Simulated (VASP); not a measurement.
Wanted: the native input for a VASP 6.6.1 run.

| Quantity | Value |
| --- | --- |
| Task | single point |
| Functional | PBE |
| Dispersion | D4 |
| Potentials or basis | VASP PAW PBE potentials, release 64 (Cu, C) |
| Cutoff | 520 eV |
| k mesh | 12 × 12 × 1 |
| Occupations | fermi-dirac, width 0.05 eV |
| Spin | no spin polarisation |
| Further INCAR settings | ALGO = Normal; EDIFF = 1e-06 |

The structure of Cu5C2 lies in POSCAR:

```
Cu5C2
1.0
    2.5560000000      0.0000000000      0.0000000000
   -1.2780000000      2.2135609321      0.0000000000
    0.0000000000      0.0000000000     25.3480000000
Cu C
5 2
Direct
    0.0000000000      0.0000000000      0.2564304876
    0.3333333333      0.6666666667      0.3387643996
    0.6666666667      0.3333333333      0.4210983115
    0.0000000000      0.0000000000      0.5034322234
    0.3333333333      0.6666666667      0.5857661354
    0.3333333333      0.6666666667      0.7435695124
    0.6666666667      0.3333333333      0.7435695124
```

The cell was built by a generator and needn't be a form met in nature.

The input as run:

INCAR

```
SYSTEM = Cu5C2
  PREC = Accurate
  ENCUT = 520
  EDIFF = 1E-6
  ISMEAR = -1
  SIGMA = 0.05
  LREAL = .False.
  LASPH = .True.
  NELM = 100
  ALGO = Normal
  ISIF = 2
  LWAVE = .False.
  LCHARG = .False.
  GGA = PE
  IVDW = 13
```

KPOINTS

```
regular mesh
0
Gamma
  12 12 1
  0 0 0
```

Potentials or basis: VASP PAW PBE potentials, release 64 (Cu, C).

Run with:

```console
$ cat potpaw_PBE.64/Cu/POTCAR potpaw_PBE.64/C/POTCAR > POTCAR
$ mpirun -np 1 vasp_std > vasp.out
```

It gave:

```
Largest force              : 0.161 eV/Å
Band gap on the k mesh     : none (metal or under the smearing width)
Dispersion energy per atom : -0.372 eV
```

It took 3.1 min on 1 thread of Intel(R) Xeon(R) Platinum 8488C (Sapphire Rapids), on a shared host, peak memory 0.29 GiB.
